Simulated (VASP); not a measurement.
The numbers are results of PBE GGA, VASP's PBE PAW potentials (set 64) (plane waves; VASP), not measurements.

VASP ran on this input.

**INCAR**
```
SYSTEM  =  K
PREC  =  Accurate; ENCUT  =  530; LREAL  =  .FALSE.
LASPH  =  .TRUE.
EDIFF  =  1E-7; NELM  =  100; ALGO  =  Normal
ISMEAR  =  1; SIGMA  =  0.1
GGA  =  PE
IBRION  =  6; NSW  =  1; ISIF  =  3
POTIM  =  0.015; NFREE  =  2
LWAVE  =  .FALSE.; LCHARG  =  .FALSE.
```

**POSCAR**
```
K
1.0
 -2.6400000000   2.6400000000   2.6400000000
  2.6400000000  -2.6400000000   2.6400000000
  2.6400000000   2.6400000000  -2.6400000000
K
1
Cart
  0.0000000000   0.0000000000   0.0000000000
```

### KPOINTS
```
Automatic mesh
0
Gamma
9 9 9
0 0 0
```

POTCAR, in this order: K_sv (PBE.64 set). Program: vasp_std.

Output of the run:

### OSZICAR
```
...
DAV:   1    -0.112230179386E+01   -0.72150E-01   -0.26245E+00  1200   0.183E+01    0.179E+00
DAV:   2    -0.107022005755E+01    0.52082E-01   -0.14610E-01  1704   0.421E+00    0.847E-01
DAV:   3    -0.104910459688E+01    0.21115E-01   -0.75288E-02  1680   0.267E+00    0.619E-01
DAV:   4    -0.105014012543E+01   -0.10355E-02   -0.75662E-03  1856   0.866E-01    0.185E-01
DAV:   5    -0.105024859676E+01   -0.10847E-03   -0.20322E-03  2088   0.361E-01    0.801E-02
DAV:   6    -0.105028211864E+01   -0.33522E-04   -0.93561E-05  1928   0.101E-01    0.156E-02
DAV:   7    -0.105028501889E+01   -0.29002E-05   -0.55147E-06  1896   0.233E-02    0.443E-03
DAV:   8    -0.105028450925E+01    0.50964E-06   -0.32125E-07  1736   0.652E-03    0.159E-03
DAV:   9    -0.105028411367E+01    0.39558E-06   -0.33898E-08   984   0.205E-03    0.611E-04
DAV:  10    -0.105028418187E+01   -0.68206E-07   -0.60572E-09   912   0.863E-04
   7 F= -.10502842E+01 E0= -.10501825E+01  d E =-.305041E-03
       N       E                     dE             d eps       ncg     rms          rms(c)
DAV:   1    -0.107258374718E+01   -0.22300E-01   -0.10950E+00  3280   0.113E+01    0.107E+00
DAV:   2    -0.105700089173E+01    0.15583E-01   -0.40402E-02  5048   0.220E+00    0.482E-01
DAV:   3    -0.105010578553E+01    0.68951E-02   -0.19741E-02  4896   0.136E+00    0.348E-01
DAV:   4    -0.105029034393E+01   -0.18456E-03   -0.16391E-03  5536   0.363E-01    0.116E-01
DAV:   5    -0.105025268155E+01    0.37662E-04   -0.75861E-04  5744   0.229E-01    0.301E-02
DAV:   6    -0.105024587283E+01    0.68087E-05   -0.24477E-05  4920   0.523E-02    0.141E-02
DAV:   7    -0.105024240818E+01    0.34647E-05   -0.73180E-06  5456   0.233E-02    0.479E-03
DAV:   8    -0.105024287537E+01   -0.46720E-06   -0.29912E-07  4672   0.590E-03    0.224E-03
DAV:   9    -0.105024323143E+01   -0.35606E-06   -0.55333E-08  2672   0.238E-03    0.256E-04
DAV:  10    -0.105024326599E+01   -0.34555E-07   -0.80960E-09  2408   0.961E-04
   8 F= -.10502433E+01 E0= -.10501196E+01  d E =-.371074E-03
       N       E                     dE             d eps       ncg     rms          rms(c)
DAV:   1    -0.106633828436E+01   -0.16095E-01   -0.71353E-01  3536   0.781E+00    0.722E-01
DAV:   2    -0.105570272393E+01    0.10636E-01   -0.65307E-03  4880   0.822E-01    0.413E-01
DAV:   3    -0.105024004886E+01    0.54627E-02   -0.95363E-03  4848   0.949E-01    0.498E-02
DAV:   4    -0.105024365427E+01   -0.36054E-05   -0.60470E-05  4968   0.988E-02    0.213E-02
DAV:   5    -0.105024295117E+01    0.70310E-06   -0.48140E-06  5400   0.217E-02    0.379E-03
DAV:   6    -0.105024315207E+01   -0.20091E-06   -0.73124E-08  5296   0.279E-03    0.163E-03
DAV:   7    -0.105024326264E+01   -0.11056E-06   -0.48986E-08  4136   0.221E-03    0.582E-04
DAV:   8    -0.105024325440E+01    0.82428E-08   -0.93956E-09  2768   0.922E-04
   9 F= -.10502433E+01 E0= -.10501196E+01  d E =-.371071E-03
       N       E                     dE             d eps       ncg     rms          rms(c)
DAV:   1    -0.105794904219E+01   -0.77058E-02   -0.66081E-01  3704   0.745E+00    0.474E-01
DAV:   2    -0.105315885327E+01    0.47902E-02   -0.38953E-03  5128   0.652E-01    0.284E-01
DAV:   3    -0.105025652775E+01    0.29023E-02   -0.50225E-03  5328   0.698E-01    0.394E-02
DAV:   4    -0.105024522649E+01    0.11301E-04   -0.42720E-05  4856   0.888E-02    0.150E-02
DAV:   5    -0.105024475080E+01    0.47569E-06   -0.93735E-06  5888   0.358E-02    0.353E-03
DAV:   6    -0.105024365767E+01    0.10931E-05   -0.44490E-07  4792   0.773E-03    0.849E-04
DAV:   7    -0.105024332620E+01    0.33147E-06   -0.24233E-08  4464   0.141E-03    0.352E-04
DAV:   8    -0.105024323162E+01    0.94577E-07   -0.46583E-09  2672   0.675E-04
  10 F= -.10502432E+01 E0= -.10501195E+01  d E =-.371074E-03
       N       E                     dE             d eps       ncg     rms          rms(c)
DAV:   1    -0.106633794725E+01   -0.16095E-01   -0.76786E-01  3552   0.817E+00    0.721E-01
DAV:   2    -0.105570541117E+01    0.10633E-01   -0.64849E-03  4872   0.814E-01    0.414E-01
DAV:   3    -0.105024015888E+01    0.54653E-02   -0.95729E-03  4720   0.952E-01    0.501E-02
DAV:   4    -0.105024335418E+01   -0.31953E-05   -0.59691E-05  4968   0.990E-02    0.222E-02
DAV:   5    -0.105024298900E+01    0.36518E-06   -0.48993E-06  5488   0.220E-02    0.368E-03
DAV:   6    -0.105024324667E+01   -0.25768E-06   -0.14385E-07  5120   0.393E-03    0.790E-04
DAV:   7    -0.105024325051E+01   -0.38411E-08   -0.64804E-09  3960   0.901E-04
  11 F= -.10502433E+01 E0= -.10501196E+01  d E =-.371069E-03
       N       E                     dE             d eps       ncg     rms          rms(c)
DAV:   1    -0.105848246554E+01   -0.82392E-02   -0.57063E-01  3624   0.689E+00    0.474E-01
DAV:   2    -0.105345646156E+01    0.50260E-02   -0.35624E-03  4944   0.620E-01    0.284E-01
DAV:   3    -0.105026532282E+01    0.31911E-02   -0.50898E-03  5136   0.696E-01    0.355E-02
DAV:   4    -0.105024937467E+01    0.15948E-04   -0.45430E-05  5104   0.877E-02    0.139E-02
DAV:   5    -0.105024089574E+01    0.84789E-05   -0.90842E-06  5896   0.357E-02    0.315E-03
DAV:   6    -0.105024279861E+01   -0.19029E-05   -0.45862E-07  4736   0.827E-03    0.681E-04
DAV:   7    -0.105024323264E+01   -0.43402E-06   -0.23779E-08  4488   0.120E-03    0.417E-04
DAV:   8    -0.105024324930E+01   -0.16663E-07   -0.29178E-09  2680   0.564E-04
  12 F= -.10502432E+01 E0= -.10501196E+01  d E =-.371070E-03
       N       E                     dE             d eps       ncg     rms          rms(c)
DAV:   1    -0.106633539581E+01   -0.16092E-01   -0.78239E-01  3576   0.819E+00    0.722E-01
DAV:   2    -0.105569981316E+01    0.10636E-01   -0.66199E-03  4960   0.823E-01    0.413E-01
DAV:   3    -0.105024005899E+01    0.54598E-02   -0.95040E-03  4808   0.948E-01    0.497E-02
DAV:   4    -0.105024340165E+01   -0.33427E-05   -0.57237E-05  5096   0.976E-02    0.211E-02
DAV:   5    -0.105024299566E+01    0.40598E-06   -0.45075E-06  5432   0.211E-02    0.365E-03
DAV:   6    -0.105024325226E+01   -0.25659E-06   -0.14711E-07  5200   0.395E-03    0.769E-04
DAV:   7    -0.105024325382E+01   -0.15624E-08   -0.58992E-09  4056   0.823E-04
  13 F= -.10502433E+01 E0= -.10501196E+01  d E =-.371069E-03
       N       E                     dE             d eps       ncg     rms          rms(c)
DAV:   1    -0.105333211400E+01   -0.30889E-02   -0.94502E-01   560   0.885E+00    0.309E-01
DAV:   2    -0.105212217046E+01    0.12099E-02   -0.12977E-02   760   0.131E+00    0.194E-01
DAV:   3    -0.105038912970E+01    0.17330E-02   -0.29253E-03   864   0.558E-01    0.126E-02
DAV:   4    -0.105040233012E+01   -0.13200E-04   -0.42697E-05   832   0.791E-02    0.302E-03
DAV:   5    -0.105040389107E+01   -0.15610E-05   -0.57627E-07   984   0.678E-03    0.102E-03
DAV:   6    -0.105040339527E+01    0.49580E-06   -0.69210E-08   864   0.218E-03    0.491E-04
DAV:   7    -0.105040307951E+01    0.31576E-06   -0.14294E-08   648   0.841E-04    0.142E-04
DAV:   8    -0.105040300927E+01    0.70245E-07   -0.58690E-10   424   0.274E-04
  14 F= -.10504030E+01 E0= -.10502642E+01  d E =-.416366E-03
       N       E                     dE             d eps       ncg     rms          rms(c)
DAV:   1    -0.104690261906E+01    0.35005E-02   -0.24519E+00   560   0.135E+01    0.250E-02
DAV:   2    -0.105027237104E+01   -0.33698E-02   -0.33971E-02   584   0.188E+00    0.142E-02
DAV:   3    -0.105040141872E+01   -0.12905E-03   -0.12915E-03   920   0.238E-01    0.963E-03
DAV:   4    -0.105040271797E+01   -0.12993E-05   -0.63716E-06   872   0.256E-02    0.429E-03
DAV:   5    -0.105040327074E+01   -0.55277E-06   -0.15283E-06   848   0.136E-02    0.265E-03
DAV:   6    -0.105040295610E+01    0.31464E-06   -0.24010E-07   712   0.572E-03    0.386E-04
DAV:   7    -0.105040300351E+01   -0.47408E-07   -0.15271E-08   424   0.126E-03
  15 F= -.10504030E+01 E0= -.10502642E+01  d E =-.416367E-03
```

OUTCAR:
```
------------------------ aborting loop because EDIFF is reached ----------------------------------------
  FORCE on cell =-STRESS in cart. coord.  units (eV):
  Direction    XX          YY          ZZ          XY          YZ          ZX
  --------------------------------------------------------------------------------------
  Total       -0.0039600     -0.0039600     -0.0039600     -0.0000000     -0.0000000      0.0000000
  in kB       -0.0862043     -0.0862043     -0.0862043     -0.0000000     -0.0000000      0.0000000
  external PRESSURE =      -0.0862043 kB  Pullay stress =       0.0000000 kB
  volume of cell :       73.60
      direct lattice vectors                 reciprocal lattice vectors
    -2.640000000  2.640000000  2.640000000     0.000000000  0.189393939  0.189393939
     2.640000000 -2.640000000  2.640000000     0.189393939  0.000000000  0.189393939
     2.640000000  2.640000000 -2.640000000     0.189393939  0.189393939  0.000000000
 POSITION                                       TOTAL-FORCE (eV/Angst)
 -----------------------------------------------------------------------------------
     -0.01500      0.00000      0.00000        -0.000000     -0.000000      0.000000
 -----------------------------------------------------------------------------------
    total drift:                               -0.000185     -0.000000     -0.000000
  FREE ENERGIE OF THE ION-ELECTRON SYSTEM (eV)
  ---------------------------------------------------
  free  energy   TOTEN  =        -1.0504030035 eV

  energy  without entropy=       -1.0499866368  energy(sigma->0) =       -1.05026421

   1 f/i=    0.000000 THz     0.000000 2PiTHz    0.000000 cm-1     0.000000 meV
             X         Y         Z           dx          dy          dz
      0.000000  0.000000  0.000000     0.209529   -0.977802    0.000000

   2 f/i=    0.000000 THz     0.000000 2PiTHz    0.000000 cm-1     0.000000 meV
             X         Y         Z           dx          dy          dz
      0.000000  0.000000  0.000000    -0.977802   -0.209529    0.000000

   3 f/i=    0.000000 THz     0.000000 2PiTHz    0.000000 cm-1     0.000000 meV
             X         Y         Z           dx          dy          dz
      0.000000  0.000000  0.000000     0.000000    0.000000    1.000000

 ELASTIC MODULI CONTR FROM IONIC RELAXATION (kBar)
 Direction    XX          YY          ZZ          XY          YZ          ZX
 --------------------------------------------------------------------------------
 XX           0.0000      0.0000      0.0000      0.0000      0.0000      0.0000
 YY           0.0000      0.0000      0.0000      0.0000      0.0000      0.0000
 ZZ           0.0000      0.0000      0.0000      0.0000      0.0000      0.0000
 XY           0.0000      0.0000      0.0000      0.0000      0.0000      0.0000
 YZ           0.0000      0.0000      0.0000      0.0000      0.0000      0.0000
 ZX           0.0000      0.0000      0.0000      0.0000      0.0000      0.0000
 --------------------------------------------------------------------------------

 TOTAL ELASTIC MODULI (kBar)
 Direction    XX          YY          ZZ          XY          YZ          ZX
 --------------------------------------------------------------------------------
 XX          36.4747     36.3374     36.3374     -0.0000      0.0000     -0.0000
 YY          36.3374     36.4747     36.3374     -0.0000      0.0000     -0.0000
 ZZ          36.3374     36.3374     36.4747      0.0000     -0.0000     -0.0000
 XY          -0.0000     -0.0000      0.0000     31.4707     -0.0000      0.0000
 YZ           0.0000      0.0000     -0.0000     -0.0000     31.4707      0.0000
 ZX          -0.0000     -0.0000     -0.0000      0.0000      0.0000     31.4707
 --------------------------------------------------------------------------------
```
(Selected blocks of OUTCAR.)

Finite-difference elastic constants of metals are sensitive to mesh and smearing; neither was converged here. The almost equal XX–XX and XX–YY moduli would mean nearly no resistance to tetragonal shear. That small difference is not reliable and should not be read as a property of potassium.

The compound is K in the bcc structure. The cell was not relaxed at this level.
